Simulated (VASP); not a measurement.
Consider the following.

```
CELL_PARAMETERS angstrom
      3.94637     0.00000     0.00000
      0.00000     3.94637     0.00000
      0.00000     0.00000    30.88638
ATOMIC_POSITIONS crystal
  Ti 0.00000 0.00000 0.27695
  Ti 0.00000 0.00000 0.40482
  Ti 0.00000 0.00000 0.53412
  Ti 0.00000 0.00000 0.66488
  Pt 0.50000 0.50000 0.27728
  Pt 0.00000 0.50000 0.33979
  Pt 0.50000 0.00000 0.33979
  Pt 0.50000 0.50000 0.40408
  Pt 0.00000 0.50000 0.46773
  Pt 0.50000 0.00000 0.46773
  Pt 0.50000 0.50000 0.53166
  Pt 0.00000 0.50000 0.59518
  Pt 0.50000 0.00000 0.59518
  Pt 0.50000 0.50000 0.65917
  Pt 0.00000 0.50000 0.72082
  Pt 0.50000 0.00000 0.72082
```

These are PBE GGA, VASP's PBE PAW potentials (set 64) (plane waves; VASP) values and carry that method's errors. Numerical set-up: PREC = Normal, 400 eV cut-off, 7×7×1 Γ-centred mesh, first-order Methfessel-Paxton smearing of 0.10 eV, potentials Ti_sv Pt.

Unless said otherwise, spin-orbit coupling is left out, though it shifts the bands of the heavy elements here.

Problem. Estimate the energy per atom (σ→0), band gap (on the k-mesh) with the smallest direct gap where there is one.

Solution. 
The band gap (on the k-mesh) is none (metal, semimetal or under 0.01 eV) and the energy per atom (σ→0) is -7.132 eV/atom.

The absolute energy has meaning only against runs of the same code, potentials and settings.

The cell is a thin slab with vacuum, built from Pt3Ti (L1_2): (100) face.
